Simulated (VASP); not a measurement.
A periodic (001) film of InP (zinc blende) under uniaxial in-plane strain along a face diagonal of the cubic cell, the other in-plane axis held fixed, normal axis and ions relaxed with PBEsol. Strain is counted from a relaxed cell that came out slightly tetragonal (stretched in the plane, shortened along the normal), so zero strain is not exactly cubic InP. Gaps from mBJ with SOC in VASP (PAW), over mesh and path in the film cell's folded zone.

Unless said otherwise, spin-orbit coupling is left out, though it shifts the bands of the heavy elements here.

| strain (%) | gap (eV) |
|---|---|
| -1 | 1.590 |
| +1 | 1.520 |

### Question
Take the line through the two rows and predict the gap at +2 %.

### Answer
The slope is -0.035 eV per cent, which gives 1.555 + (-0.035)(+2) = 1.49 eV. The run gave 1.46 eV, -0.03 eV from the line.

Runs of the series that failed, ran out of time, didn't relax or are held back are left out.

The compound is InP in the zinc blende structure.
